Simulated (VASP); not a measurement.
These are PBE GGA, VASP's PBE PAW potentials (set 64) (plane waves; VASP) values and carry that method's errors.

The input files of a VASP run:

**INCAR**
```
! general
SYSTEM =NiSb
PREC   =Accurate
ENCUT  =500
LREAL  =F
LASPH  =T

! electronic loop
EDIFF  =1E-6
NELM   =100
ALGO   =Normal
LMAXMIX=4

! smearing
ISMEAR =1
SIGMA  =0.1

! functional
GGA    =PE

! ions
IBRION =2
NSW    =40
ISIF   =3
EDIFFG =-0.02
PSTRESS=100

! output
LWAVE  =F
LCHARG =F
```

**POSCAR**
```
NiSb
1
    1.9370857421    -3.3551310921    -0.0000000000
    1.9370857421     3.3551310921     0.0000000000
    0.0000000000     0.0000000000     5.0325984289
Ni Sb
2 2
Direct
  0.0000000000   0.0000000000   0.5000000000
  0.0000000000   0.0000000000   0.0000000000
  0.3333330000   0.6666670000   0.2500000000
  0.6666670000   0.3333330000   0.7500000000
```

File KPOINTS:
```
Automatic mesh
0
Gamma
9 9 6
0 0 0
```

POTCAR, in this order: Ni Sb (PBE.64 set). Program: vasp_std.

Unless said otherwise, spin-orbit coupling is left out, though it shifts the bands of the heavy elements here.

Problem. What does the run give for the energy per atom (σ→0), pressure, band gap (on the k-mesh)?

Solution. 
```json
{
  "energy per atom (σ→0)": "-486.5 kJ/mol-atom",
  "band gap (on the k-mesh)": "none (metal, semimetal or under 0.01 eV)",
  "pressure": "10.03 GPa"
}
```

### OSZICAR
```
...
DAV:   8    -0.202303442136E+02   -0.52814E-01   -0.13530E+00  2455   0.984E+00    0.262E+00
DAV:   9    -0.201668902609E+02    0.63454E-01   -0.25638E-01  2028   0.899E+00    0.617E-01
DAV:  10    -0.201676215740E+02   -0.73131E-03   -0.88949E-03  1962   0.883E-01    0.450E-01
DAV:  11    -0.201672452111E+02    0.37636E-03   -0.56739E-04  2387   0.217E-01    0.129E-01
DAV:  12    -0.201671079860E+02    0.13723E-03   -0.45054E-04  2606   0.353E-01    0.266E-02
DAV:  13    -0.201671106136E+02   -0.26277E-05   -0.56710E-05  2054   0.643E-02    0.246E-02
DAV:  14    -0.201671099471E+02    0.66651E-06   -0.10508E-06  1124   0.124E-02
   1 F= -.16084198E+02 E0= -.16084230E+02  d E =-.160842E+02
```

The compound is NiSb in the NiAs type structure. It was relaxed first under an external pressure of 10 GPa. The run is not spin-polarised, so no magnetic state was tried.
